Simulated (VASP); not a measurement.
OSZICAR of a VASP run on ZrSe₂ (1T layered):

OSZICAR:
```
       N       E                     dE             d eps       ncg     rms           ort
DAV:   1     0.230389124067E+03    0.23039E+03   -0.97438E+03   448   0.114E+03
DAV:   2     0.192529631531E+02   -0.21114E+03   -0.20878E+03   448   0.348E+02
DAV:   3    -0.117351945757E+02   -0.30988E+02   -0.30554E+02   448   0.130E+02
DAV:   4    -0.185555682699E+02   -0.68204E+01   -0.67950E+01   448   0.567E+01
DAV:   5    -0.203352547435E+02   -0.17797E+01   -0.17570E+01   448   0.239E+01
SDA:   6    -0.162512080395E+02    0.40840E+01   -0.50601E+01   448   0.127E+02   0.000E+00
DMP:   7    -0.185259236551E+02   -0.22747E+01   -0.96934E+00   448   0.309E+01  -0.175E+01
DMP:   8    -0.189790311577E+02   -0.45311E+00   -0.74647E+00   448   0.195E+01  -0.212E+00
DMP:   9    -0.192883263921E+02   -0.30930E+00   -0.18136E+00   448   0.582E+00  -0.336E+00
DMP:  10    -0.193959074132E+02   -0.10758E+00   -0.12503E+00   448   0.284E+00   0.760E-01
DMP:  11    -0.194616713634E+02   -0.65764E-01   -0.47317E-01   448   0.114E+00   0.109E-01
DMP:  12    -0.194967439774E+02   -0.35073E-01   -0.30414E-01   448   0.551E-01   0.549E-01
DMP:  13    -0.195170851722E+02   -0.20341E-01   -0.14026E-01   448   0.256E-01   0.249E-01
DMP:  14    -0.195286744402E+02   -0.11589E-01   -0.85091E-02   448   0.127E-01   0.224E-01
DMP:  15    -0.195354859922E+02   -0.68116E-02   -0.47295E-02   448   0.705E-02   0.125E-01
DMP:  16    -0.195396068870E+02   -0.41209E-02   -0.28507E-02   448   0.382E-02   0.865E-02
DMP:  17    -0.195420974086E+02   -0.24905E-02   -0.17494E-02   448   0.236E-02   0.526E-02
DMP:  18    -0.195436877427E+02   -0.15903E-02   -0.11346E-02   448   0.148E-02   0.354E-02
DMP:  19    -0.195447339868E+02   -0.10462E-02   -0.77313E-03   448   0.103E-02   0.237E-02
DMP:  20    -0.195454611114E+02   -0.72712E-03   -0.55218E-03   448   0.734E-03   0.169E-02
DMP:  21    -0.195459870817E+02   -0.52597E-03   -0.41231E-03   448   0.556E-03   0.124E-02
DMP:  22    -0.195463845778E+02   -0.39750E-03   -0.31931E-03   448   0.435E-03   0.952E-03
DMP:  23    -0.195466948146E+02   -0.31024E-03   -0.25401E-03   448   0.349E-03   0.749E-03
DMP:  24    -0.195469429358E+02   -0.24812E-03   -0.20600E-03   448   0.285E-03   0.603E-03
DMP:  25    -0.195471449166E+02   -0.20198E-03   -0.16946E-03   448   0.235E-03   0.493E-03
DMP:  26    -0.195473115447E+02   -0.16663E-03   -0.14095E-03   448   0.197E-03   0.408E-03
DMP:  27    -0.195474504514E+02   -0.13891E-03   -0.11871E-03   448   0.167E-03   0.341E-03
DMP:  28    -0.195475676532E+02   -0.11720E-03   -0.10117E-03   448   0.143E-03   0.288E-03
DMP:  29    -0.195476676941E+02   -0.10004E-03   -0.87147E-04   448   0.124E-03   0.246E-03
DMP:  30    -0.195477539874E+02   -0.86293E-04   -0.75911E-04   448   0.109E-03   0.213E-03
DMP:  31    -0.195478292406E+02   -0.75253E-04   -0.66908E-04   448   0.963E-04   0.186E-03
DMP:  32    -0.195478956299E+02   -0.66389E-04   -0.60112E-04   448   0.876E-04   0.164E-03
DMP:  33    -0.195479553185E+02   -0.59689E-04   -0.54841E-04   448   0.807E-04   0.148E-03
DMP:  34    -0.195480098019E+02   -0.54483E-04   -0.50711E-04   448   0.752E-04   0.135E-03
DMP:  35    -0.195480602004E+02   -0.50398E-04   -0.48110E-04   448   0.726E-04   0.125E-03
DMP:  36    -0.195481080205E+02   -0.47820E-04   -0.46091E-04   448   0.700E-04   0.118E-03
DMP:  37    -0.195481538373E+02   -0.45817E-04   -0.44115E-04   448   0.669E-04   0.114E-03
DMP:  38    -0.195481976948E+02   -0.43858E-04   -0.42072E-04   448   0.637E-04   0.109E-03
DMP:  39    -0.195482395268E+02   -0.41832E-04   -0.40050E-04   448   0.605E-04   0.104E-03
DMP:  40    -0.195482793535E+02   -0.39827E-04   -0.38150E-04   448   0.577E-04   0.987E-04
DMP:  41    -0.195483172962E+02   -0.37943E-04   -0.36409E-04   448   0.551E-04   0.941E-04
DMP:  42    -0.195483535120E+02   -0.36216E-04   -0.34840E-04   448   0.528E-04   0.898E-04
DMP:  43    -0.195483881712E+02   -0.34659E-04   -0.33438E-04   448   0.508E-04   0.860E-04
DMP:  44    -0.195484214402E+02   -0.33269E-04   -0.32183E-04   448   0.489E-04   0.825E-04
DMP:  45    -0.195484534617E+02   -0.32022E-04   -0.31056E-04   448   0.473E-04   0.794E-04
DMP:  46    -0.195484843661E+02   -0.30904E-04   -0.30039E-04   448   0.458E-04   0.767E-04
DMP:  47    -0.195485142592E+02   -0.29893E-04   -0.29112E-04   448   0.445E-04   0.742E-04
DMP:  48    -0.195485432316E+02   -0.28972E-04   -0.28256E-04   448   0.432E-04   0.719E-04
DMP:  49    -0.195485713533E+02   -0.28122E-04   -0.27456E-04   448   0.420E-04   0.698E-04
DMP:  50    -0.195485986814E+02   -0.27328E-04   -0.26686E-04   448   0.408E-04   0.678E-04
DMP:  51    -0.195486252440E+02   -0.26563E-04   -0.25945E-04   448   0.397E-04   0.659E-04
DMP:  52    -0.195486510691E+02   -0.25825E-04   -0.25226E-04   448   0.386E-04   0.641E-04
DMP:  53    -0.195486761807E+02   -0.25112E-04   -0.24491E-04   448   0.374E-04   0.623E-04
DMP:  54    -0.195487005617E+02   -0.24381E-04   -0.23770E-04   448   0.363E-04   0.605E-04
DMP:  55    -0.195487242263E+02   -0.23665E-04   -0.23098E-04   448   0.353E-04   0.587E-04
DMP:  56    -0.195487472231E+02   -0.22997E-04   -0.22478E-04   448   0.344E-04   0.571E-04
DMP:  57    -0.195487696032E+02   -0.22380E-04   -0.21880E-04   448   0.335E-04   0.555E-04
DMP:  58    -0.195487913896E+02   -0.21786E-04   -0.21296E-04   448   0.326E-04   0.541E-04
DMP:  59    -0.195488125940E+02   -0.21204E-04   -0.20733E-04   448   0.317E-04   0.526E-04
DMP:  60    -0.195488332399E+02   -0.20646E-04   -0.20193E-04   448   0.309E-04   0.512E-04
DMP:  61    -0.195488533482E+02   -0.20108E-04   -0.19675E-04   448   0.301E-04   0.499E-04
DMP:  62    -0.195488729403E+02   -0.19592E-04   -0.19186E-04   448   0.294E-04   0.486E-04
DMP:  63    -0.195488920459E+02   -0.19106E-04   -0.18710E-04   448   0.287E-04   0.474E-04
DMP:  64    -0.195489106766E+02   -0.18631E-04   -0.18246E-04   448   0.280E-04   0.462E-04
DMP:  65    -0.195489288441E+02   -0.18167E-04   -0.17797E-04   448   0.273E-04   0.451E-04
DMP:  66    -0.195489465642E+02   -0.17720E-04   -0.17352E-04   448   0.266E-04   0.440E-04
DMP:  67    -0.195489638414E+02   -0.17277E-04   -0.16921E-04   448   0.259E-04   0.428E-04
DMP:  68    -0.195489806878E+02   -0.16846E-04   -0.16502E-04   448   0.253E-04   0.418E-04
DMP:  69    -0.195489971169E+02   -0.16429E-04   -0.16097E-04   448   0.247E-04   0.407E-04
DMP:  70    -0.195490131424E+02   -0.16026E-04   -0.15704E-04   448   0.241E-04   0.397E-04
DMP:  71    -0.195490287767E+02   -0.15634E-04   -0.15322E-04   448   0.235E-04   0.388E-04
DMP:  72    -0.195490440313E+02   -0.15255E-04   -0.14952E-04   448   0.229E-04   0.378E-04
DMP:  73    -0.195490589169E+02   -0.14886E-04   -0.14586E-04   448   0.224E-04   0.369E-04
DMP:  74    -0.195490734377E+02   -0.14521E-04   -0.14233E-04   448   0.218E-04   0.360E-04
DMP:  75    -0.195490876080E+02   -0.14170E-04   -0.13892E-04   448   0.213E-04   0.351E-04
DMP:  76    -0.195491014385E+02   -0.13830E-04   -0.13555E-04   448   0.208E-04   0.343E-04
DMP:  77    -0.195491149332E+02   -0.13495E-04   -0.13209E-04   448   0.202E-04   0.335E-04
DMP:  78    -0.195491280841E+02   -0.13151E-04   -0.12865E-04   448   0.197E-04   0.326E-04
DMP:  79    -0.195491408923E+02   -0.12808E-04   -0.12532E-04   448   0.192E-04   0.318E-04
DMP:  80    -0.195491533696E+02   -0.12477E-04   -0.12210E-04   448   0.187E-04   0.309E-04
DMP:  81    -0.195491655269E+02   -0.12157E-04   -0.11905E-04   448   0.182E-04   0.301E-04
DMP:  82    -0.195491773798E+02   -0.11853E-04   -0.11615E-04   448   0.178E-04   0.294E-04
DMP:  83    -0.195491889447E+02   -0.11565E-04   -0.11328E-04   448   0.174E-04   0.287E-04
DMP:  84    -0.195492002237E+02   -0.11279E-04   -0.11063E-04   448   0.170E-04   0.280E-04
DMP:  85    -0.195492112396E+02   -0.11016E-04   -0.10819E-04   448   0.166E-04   0.273E-04
DMP:  86    -0.195492220119E+02   -0.10772E-04   -0.10575E-04   448   0.162E-04   0.267E-04
DMP:  87    -0.195492325419E+02   -0.10530E-04   -0.10333E-04   448   0.159E-04   0.261E-04
DMP:  88    -0.195492428300E+02   -0.10288E-04   -0.10092E-04   448   0.155E-04   0.255E-04
DMP:  89    -0.195492528782E+02   -0.10048E-04   -0.98543E-05   448   0.151E-04   0.249E-04
DMP:  90    -0.195492626904E+02   -0.98122E-05   -0.96206E-05   448   0.148E-04   0.243E-04
DMP:  91    -0.195492722695E+02   -0.95791E-05   -0.94020E-05   448   0.144E-04   0.237E-04
DMP:  92    -0.195492816313E+02   -0.93618E-05   -0.91875E-05   448   0.141E-04   0.232E-04
DMP:  93    -0.195492907798E+02   -0.91485E-05   -0.89859E-05   448   0.138E-04   0.227E-04
DMP:  94    -0.195492997268E+02   -0.89470E-05   -0.87994E-05   448   0.135E-04   0.222E-04
DMP:  95    -0.195493084882E+02   -0.87613E-05   -0.86082E-05   448   0.132E-04   0.217E-04
DMP:  96    -0.195493170597E+02   -0.85715E-05   -0.84060E-05   448   0.129E-04   0.212E-04
DMP:  97    -0.195493254298E+02   -0.83701E-05   -0.81937E-05   448   0.126E-04   0.207E-04
DMP:  98    -0.195493335883E+02   -0.81584E-05   -0.79856E-05   448   0.122E-04   0.202E-04
DMP:  99    -0.195493415398E+02   -0.79515E-05   -0.77826E-05   448   0.119E-04   0.197E-04
DMP: 100    -0.195493492892E+02   -0.77495E-05   -0.75827E-05   448   0.116E-04   0.192E-04
   1 F= -.19549349E+02 E0= -.19549349E+02  d E =-.371752E-07
```

Q: Which electronic solver shows in the log?

A: It is blocked Davidson (ALGO = Normal, or the opening steps of other solvers) and then steepest descent (the opening step of the all-band solvers) and then damped velocity friction (ALGO = Damped). The INCAR had ALGO = Damped.

Q: Can the final energy be trusted as converged?

A: Convergence was not reached. It stopped with EDIFF = 1E-6, NELM = 100 (PBE GGA, plane waves, VASP's PBE PAW potentials (set 64)).

The compound is ZrSe2 in the 1T layered structure. The cell was not relaxed at this level. The run is one of a series of settings (ALGO = Damped against the base run), some of them coarse on purpose.
